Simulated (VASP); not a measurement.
# PbSe2 in VASP: notebook

PbSe2 is run at these levels: LDA; tasks: single point.

Program: VASP 6.6.1. These are calculated values, not measurements. Logs are shortened: lines on timing, memory, paths and dates and some standing lists are left out, and cuts for length are marked.

## 1. The cell of the first run

The cell holds a sheet with vacuum, 3 atoms: a = 3.772 Å, b = 3.772 Å, c = 30.460 Å, α = 90.00°, β = 90.00°, γ = 120.00°.

## 2. Single point, LDA (mode frozen in, largest shift 0.04 Å)

Input file INCAR:

```
SYSTEM = PbSe2
PREC = Accurate ; ENCUT = 520
EDIFF = 1E-7 ; ISMEAR = 1
SIGMA = 0.2 ; LREAL = .False.
LASPH = .True. ; NELM = 80
ALGO = Normal ; ISIF = 2
LWAVE = .False. ; LCHARG = .False.
LDIPOL = .True. ; IDIPOL = 3
DIPOL = 0.5 0.5 0.328 ; NBANDS = 20
```

Input file KPOINTS:

```
regular mesh
0
Gamma
  12 12 1
  0 0 0
```

Input file POSCAR:

```
PbSe2
1.0
    3.7718299125      0.0000000000      0.0000000000
   -1.8859149562      3.2665005229      0.0000000000
    0.0000000000      0.0000000000     30.4600000000
Pb Se
1 2
Direct
    0.3333333333      0.6666666667      0.3282994091
    0.6727894271      0.3455788541      0.3875571503
    0.6605439063      0.3210878126      0.2690416678
```

Potentials or basis: VASP PAW LDA potentials, release 64 (Pb_d, Se).

Run with:

```sh
$ cat potpaw_LDA.64/Pb_d/POTCAR potpaw_LDA.64/Se/POTCAR > POTCAR
$ mpirun -np 1 vasp_std > vasp.out
```

OUTCAR:

```text
SYSTEM = PbSe2
   PREC = Accurate
   ENCUT = 520
   EDIFF = 1E-7
   ISMEAR = 1
   LREAL = .False.
   LASPH = .True.
   NELM = 80
   ISIF = 2

 ion  position               nearest neighbor table
   1  0.333  0.667  0.328-   3 2.80   2 2.81   2 2.81   3 2.84   3 2.84   2 2.86
   2  0.673  0.346  0.388-   1 2.81   1 2.81   1 2.86
   3  0.661  0.321  0.269-   1 2.80   1 2.84   1 2.84

  LATTYP: Found a hexagonal cell.
 ALAT       =     3.7718299125
 C/A-ratio  =     8.0756557710

  Lattice vectors:

 A1 = (   3.7718299125,   0.0000000000,   0.0000000000)
 A2 = (  -1.8859149562,   3.2665005229,   0.0000000000)
 A3 = (   0.0000000000,   0.0000000000,  30.4600000000)

Analysis of symmetry for initial positions (statically):
=====================================================================
 Subroutine PRICEL returns:
 Original cell was already a primitive cell.

 Routine SETGRP: Setting up the symmetry group for a
 hexagonal supercell.

 Subroutine GETGRP returns: Found  2 space group operations
 (whereof  2 operations were pure point group operations)
 out of a pool of 24 trial point group operations.

The static configuration has the point symmetry C_1h.

Analysis of symmetry for dynamics (positions and initial velocities):
=====================================================================
 Subroutine PRICEL returns:
 Original cell was already a primitive cell.

 Routine SETGRP: Setting up the symmetry group for a
 hexagonal supercell.

 Subroutine GETGRP returns: Found  2 space group operations
 (whereof  2 operations were pure point group operations)
 out of a pool of 24 trial point group operations.

The dynamic configuration has the point symmetry C_1h.

 Subroutine INISYM returns: Found  2 space group operations
 (whereof  2 operations are pure point group operations),
 and found     1 'primitive' translations

----------------------------------------------------------------------------------------

                                     Primitive cell

  volume of cell :     375.2880

  direct lattice vectors                    reciprocal lattice vectors
     3.771829912  0.000000000  0.000000000     0.265123302  0.153069010  0.000000000
    -1.885914956  3.266500523  0.000000000     0.000000000  0.306138019  0.000000000
     0.000000000  0.000000000 30.460000000     0.000000000  0.000000000  0.032829941

  length of vectors
     3.771829912  3.771829912 30.460000000     0.306138019  0.306138019  0.032829941

  position of ions in fractional coordinates (direct lattice)
     0.333333333  0.666666667  0.328299409
     0.672789427  0.345578854  0.387557150
     0.660543906  0.321087813  0.269041668

  ion indices of the primitive-cell ions
   primitive index   ion index
                 1           1
                 2           2
                 3           3

----------------------------------------------------------------------------------------

 KPOINTS: regular mesh

Automatic generation of k-mesh.
 Grid dimensions read from file:
 generate k-points for:   12   12    1

 Generating k-lattice:

  Cartesian coordinates                     Fractional coordinates (reciprocal lattice)
     0.022093608  0.012755751  0.000000000     0.083333333  0.000000000  0.000000000
     0.000000000  0.025511502  0.000000000     0.000000000  0.083333333  0.000000000
     0.000000000  0.000000000  0.032829941     0.000000000  0.000000000  1.000000000

  Length of vectors
     0.025511502  0.025511502  0.032829941

  Shift w.r.t. Gamma in fractional coordinates (k-lattice)
     0.000000000  0.000000000  0.000000000

 Subroutine IBZKPT returns following result:
 ===========================================

 Found     43 irreducible k-points:

 Following reciprocal coordinates:
            Coordinates               Weight
  0.000000  0.000000  0.000000      1.000000
  0.083333  0.000000  0.000000      4.000000
  0.000000  0.083333  0.000000      2.000000
  0.166667  0.000000  0.000000      4.000000
  0.000000  0.166667  0.000000      2.000000
  0.250000  0.000000  0.000000      4.000000
[... 16 lines left out ...]
 -0.083333  0.416667  0.000000      4.000000
 -0.416667  0.333333  0.000000      4.000000
 [... further k-points ...]
   k-points           NKPTS =     43   k-points in BZ     NKDIM =     43   number of bands    NBANDS=     20
   number of dos      NEDOS =    301   number of ions     NIONS =      3
   total plane-waves  NPLWV = 188160
   dimension x,y,z NGX =    28 NGY =   28 NGZ =  240
   dimension x,y,z NGXF=    56 NGYF=   56 NGZF=  480
   ions per type =               1   2
   NGX,Y,Z   is equivalent  to a cutoff of  12.34, 12.34, 13.10 a.u.
   NGXF,Y,Z  is equivalent  to a cutoff of  24.68, 24.68, 26.20 a.u.
 SYSTEM =  PbSe2
   PREC   = accura    normal or accurate (medium, high low for compatibility)
   ISTART =      0    job   : 0-new  1-cont  2-samecut
   ICHARG =      2    charge: 1-file 2-atom 10-const
   ISPIN  =      1    spin polarized calculation?
   LNONCOLLINEAR =      F non collinear calculations
   LSORBIT =      F    spin-orbit coupling
   LASPH  =      T    aspherical Exc in radial PAW
   ENCUT  =  520.0 eV  38.22 Ry    6.18 a.u.   7.01  7.01 56.64*2*pi/ulx,y,z
   NELM   =     80;   NELMIN=  2; NELMDL= -5     # of ELM steps
   EDIFF  = 0.1E-06   stopping-criterion for ELM
   LREAL  =      F    real-space projection
   EDIFFG = 0.1E-05   stopping-criterion for IOM
   NSW    =      0    number of steps for IOM
   IBRION =     -1    ionic relax: 0-MD 1-quasi-New 2-CG
   NFREE  =      0    steps in history (QN), initial steepest desc. (CG)
   ISIF   =      2    stress and relaxation
   ISYM   =      2    0-nonsym 1-usesym 2-fastsym
   POTIM  = 0.5000    time-step for ionic-motion
   TEBEG  =    0.0;   TEEND  =   0.0 temperature during run
   PSTRESS=    0.0 pullay stress
   NELECT =      26.0000    total number of electrons
   NUPDOWN=      -1.0000    fix difference up-down
   EMIN   =  10.00;   EMAX   =-10.00  energy-range for DOS
   EFERMI =   0.00;   METHOD = LEGACY
   ISMEAR =     1;   SIGMA  =   0.20  broadening in eV -4-tet -1-fermi 0-gaus
   EFERMI_NEDOS =   21; number of points for ismear=-14 and -15
   IALGO  =     38    algorithm
   IMIX   =      4    mixing-type and parameters
     AMIX     =   0.40;   BMIX     =  1.00
     AMIX_MAG =   1.60;   BMIX_MAG =  1.00
  volume/ion in A,a.u.               =     125.10       844.19
  Fermi-wavevector in a.u.,A,eV,Ry     =   0.672374  1.270603  6.151018  0.452087
  Thomas-Fermi vector in A             =   1.748475
   LORBIT       =      0    0 simple, 1 ext, 2 COOP (PROOUT), +10 PAW based schemes
   GGA     = CA    functional components
   LHFCALC =     F    Hartree Fock is set to
   AEXX    =    0.0000 exact exchange contribution
   IVDW    =     0    specifies the selected vdW correction
   LEPSILON=     F    determine dielectric tensor
   LRPA    =     F    only Hartree local field effects (RPA)
 non-spin polarized calculation
 Methfessel and Paxton  Order N= 1 SIGMA  =   0.20
  energy-cutoff  :      520.00
  volume of cell :      375.29
 maximum number of plane-waves:     10169
   NGX = 13   NGY = 13   NGZ =113

 dipolmoment           0.000000      0.000000      0.000012 electrons x Angstroem

 number of electron      26.0000000 magnetization

 dipolmoment           0.000000      0.000000     -0.000014 electrons x Angstroem

 Free energy of the ion-electron system (eV)
  ---------------------------------------------------
  ext. energy  EPLUGINS =         0.00000000
  ---------------------------------------------------
  free energy    TOTEN  =       -11.78928853 eV

  energy without entropy =      -11.80139948  energy(sigma->0) =      -11.79332551

 E-fermi :  -3.9427     XC(G=0):  -2.4696

 val. band max:       -4.0075412051   @ k =   0.0000   0.2500   0.0000
 cond. band min:      -3.8516695018   @ k =   0.1667   0.0000   0.0000
 fundamental gap:      0.1558717034
 Fermi energy:        -3.9427344484

 k-point     1 :       0.0000    0.0000    0.0000
  band No.  band energies     occupation
      1     -20.6118      2.00000
      2     -20.6113      2.00000
      3     -20.5357      2.00000
      4     -20.4885      2.00000
      5     -20.4877      2.00000
      6     -17.7141      2.00000
[... 12 lines left out ...]
     19       1.9268      0.00000
     20       2.2457      0.00000

 k-point     2 :       0.0833    0.0000    0.0000
  band No.  band energies     occupation
      1     -20.6167      2.00000
      2     -20.6021      2.00000
      3     -20.5296      2.00000
      4     -20.5020      2.00000
      5     -20.4900      2.00000
      6     -17.6384      2.00000
[... 12 lines left out ...]
     19       2.0134      0.00000
     20       2.3438      0.00000

 k-point     3 :       0.0000    0.0833    0.0000
  band No.  band energies     occupation
      1     -20.6171      2.00000
      2     -20.6017      2.00000
      3     -20.5296      2.00000
      4     -20.5025      2.00000
      5     -20.4895      2.00000
      6     -17.6384      2.00000
[... 12 lines left out ...]
     19       2.0127      0.00000
     20       2.3438      0.00000

 k-point     4 :       0.1667    0.0000    0.0000
  band No.  band energies     occupation
      1     -20.6322      2.00000
      2     -20.5759      2.00000
      3     -20.5394      2.00000
      4     -20.5122      2.00000
      5     -20.4943      2.00000
      6     -17.4177      2.00000
[... 12 lines left out ...]
     19       2.2248      0.00000
     20       2.6286      0.00000

 k-point     5 :       0.0000    0.1667    0.0000
  band No.  band energies     occupation
      1     -20.6325      2.00000
      2     -20.5751      2.00000
      3     -20.5406      2.00000
      4     -20.5114      2.00000
      5     -20.4943      2.00000
      6     -17.4177      2.00000
[... 12 lines left out ...]
     19       2.2221      0.00000
     20       2.6286      0.00000

 k-point     6 :       0.2500    0.0000    0.0000
  band No.  band energies     occupation
      1     -20.6542      2.00000
      2     -20.5890      2.00000
      3     -20.5382      2.00000
      4     -20.5025      2.00000
      5     -20.4861      2.00000
      6     -17.0754      2.00000
[... 12 lines left out ...]
     19       2.5223      0.00000
     20       3.0997      0.00000

 k-point     7 :       0.0000    0.2500    0.0000
  band No.  band energies     occupation
      1     -20.6545      2.00000
      2     -20.5890      2.00000
      3     -20.5386      2.00000
      4     -20.5007      2.00000
      5     -20.4870      2.00000
      6     -17.0754      2.00000
[... 12 lines left out ...]
     19       2.5200      0.00000
     20       3.0997      0.00000
[... 277 lines left out ...]
 k-point    20 :      -0.0833    0.3333    0.0000
  band No.  band energies     occupation
      1     -20.6599      2.00000
      2     -20.6152      2.00000
      3     -20.5277      2.00000
      4     -20.5079      2.00000
      5     -20.4683      2.00000
      6     -16.8274      2.00000
[... 12 lines left out ...]
     19       2.7772      0.00000
     20       3.4836      0.00000

 k-point    21 :      -0.3333    0.2500    0.0000
  band No.  band energies     occupation
      1     -20.6595      2.00000
      2     -20.6149      2.00000
      3     -20.5275      2.00000
      4     -20.5094      2.00000
      5     -20.4676      2.00000
      6     -16.8274      2.00000
[... 12 lines left out ...]
     19       2.7794      0.00000
     20       3.4837      0.00000

 k-point    22 :       0.3333    0.0833    0.0000
  band No.  band energies     occupation
      1     -20.6770      2.00000
      2     -20.6525      2.00000
      3     -20.5162      2.00000
      4     -20.4951      2.00000
      5     -20.4485      2.00000
      6     -16.4264      2.00000
[... 12 lines left out ...]
     19       3.0875      0.00000
     20       4.1796      0.00000

 k-point    23 :      -0.0833    0.4167    0.0000
  band No.  band energies     occupation
      1     -20.6778      2.00000
      2     -20.6520      2.00000
      3     -20.5158      2.00000
      4     -20.4949      2.00000
      5     -20.4487      2.00000
      6     -16.4264      2.00000
[... 12 lines left out ...]
     19       3.0882      0.00000
     20       4.1697      0.00000

 k-point    24 :      -0.4167    0.3333    0.0000
  band No.  band energies     occupation
      1     -20.6771      2.00000
      2     -20.6521      2.00000
      3     -20.5164      2.00000
      4     -20.4955      2.00000
      5     -20.4483      2.00000
      6     -16.4265      2.00000
[... 12 lines left out ...]
     19       3.0896      0.00000
     20       4.1784      0.00000

 [... further k-points ...]

------------------------ aborting loop because EDIFF is reached ----------------------------------------

 vacuum level on the upper side and lower side of the slab       (xc-potential included)        -0.007        -0.007

  FORCE on cell =-STRESS in cart. coord.  units (eV):
  Direction    XX          YY          ZZ          XY          YZ          ZX
  --------------------------------------------------------------------------------------
  -------------------------------------------------------------------------------------
  Total        0.0672964      0.0829575     -0.0075602      0.0000000      0.1458358      0.0000000
  in kB        0.2873015      0.3541616     -0.0322759      0.0000000      0.6226014      0.0000000
  external PRESSURE =       0.2030624 kB  Pullay stress =       0.0000000 kB

 VOLUME and BASIS-vectors are now :
 -----------------------------------------------------------------------------
  energy-cutoff  :      520.00
  volume of cell :      375.29
      direct lattice vectors                 reciprocal lattice vectors
     3.771829912  0.000000000  0.000000000     0.265123302  0.153069010  0.000000000
    -1.885914956  3.266500523  0.000000000     0.000000000  0.306138019  0.000000000
     0.000000000  0.000000000 30.460000000     0.000000000  0.000000000  0.032829941

 POSITION                                       TOTAL-FORCE (eV/Angst)
 -----------------------------------------------------------------------------------
     -0.00000      2.17767     10.00000        -0.000000     -0.006268      0.000360
      1.88591      1.12883     11.80499         0.000000      0.043545      0.002156
      1.88591      1.04883      8.19501        -0.000000     -0.037277     -0.002516
 -----------------------------------------------------------------------------------
    total drift:                                0.000000     -0.000014      0.000179

  FREE ENERGIE OF THE ION-ELECTRON SYSTEM (eV)
  ---------------------------------------------------
  free  energy   TOTEN  =       -11.7892885307 eV

  energy  without entropy=      -11.8013994796  energy(sigma->0) =      -11.79332551

 vacuum level on the upper side and lower side of the slab         2.163         2.163
```

Run time: 7.1 min. Hardware: 1 thread of AMD EPYC 9R45 (Zen 5), shared host; peak memory 0.53 GiB.

Results:

```
Free energy            : -11.7893 eV
Largest force          : 0.044 eV/Å
Band gap on the k mesh : zero (band 13 reaches -3.68 eV, above the bottom of band 14 at -4.29 eV)
```

Forces in eV/Å, atoms in the order of the input:
```
Pb   0.000 -0.006  0.000
Se   0.000  0.044  0.002
Se   0.000 -0.037 -0.003
```

Caveat: the cell differs from its parent crystal (mode frozen in, largest shift 0.04 Å); spin-orbit coupling is left out, which moves the levels of the heavy elements.

## 3. Single point, LDA (mode frozen in, largest shift 0.08 Å)

Input file INCAR:

```
PREC = Accurate
ENCUT = 520
EDIFF = 1E-7
ISMEAR = 1
SIGMA = 0.2
LREAL = False
LASPH = True
NELM = 100
ALGO = Normal
ISIF = 2
LWAVE = False
LCHARG = False
LDIPOL = True
IDIPOL = 3
DIPOL = 0.5 0.5 0.328
NBANDS = 20
```

Input file KPOINTS:

```
Automatic mesh
0
Gamma
  12 12 1
```

Input file POSCAR:

```
PbSe2
1.0
    3.7718299125      0.0000000000      0.0000000000
   -1.8859149562      3.2665005229      0.0000000000
    0.0000000000      0.0000000000     30.4600000000
Pb Se
1 2
Direct
    0.3333333333      0.6666666667      0.3282994091
    0.6878765308      0.3545431975      0.3875571503
    0.6454568025      0.3121234692      0.2690416678
```

Potentials or basis: VASP PAW LDA potentials, release 64 (Pb_d, Se).

Run with:

```sh
$ cat potpaw_LDA.64/Pb_d/POTCAR potpaw_LDA.64/Se/POTCAR > POTCAR
$ mpirun -np 1 vasp_std > vasp.out
```

Wall time 6.9 min (1 thread of AMD EPYC 9R45 (Zen 5), shared host); peak memory 0.53 GiB.

The run converged. Its results:

```
Free energy            : -11.7939 eV
Largest force          : 0.076 eV/Å
Band gap on the k mesh : zero (band 13 reaches -3.66 eV, above the bottom of band 14 at -4.20 eV)
```

Forces in eV/Å, atoms in the order of the input:
```
Pb   0.022 -0.013  0.000
Se   0.026  0.070 -0.016
Se  -0.048 -0.057  0.016
```

Levels at points of the mesh, in eV from the Fermi level:
```csv
k point,band 9,band 10,band 11,band 12,band 13,band 14,band 15,band 16,band 17,band 18
"(0.00, 0.00, 0.00)",-1.82,-0.31,-0.29,0.21,0.26,0.34,3.81,4.87,4.88,5.55
"(0.50, 0.00, 0.00)",-3.82,-3.66,-1.80,-0.56,-0.37,-0.28,2.68,4.21,5.13,6.82
"(0.50, 0.50, 0.00)",-3.80,-3.70,-1.80,-0.51,-0.41,-0.28,2.69,4.13,5.21,6.86
```

Caveat: the cell differs from its parent crystal (mode frozen in, largest shift 0.08 Å); spin-orbit coupling is left out, which moves the levels of the heavy elements.
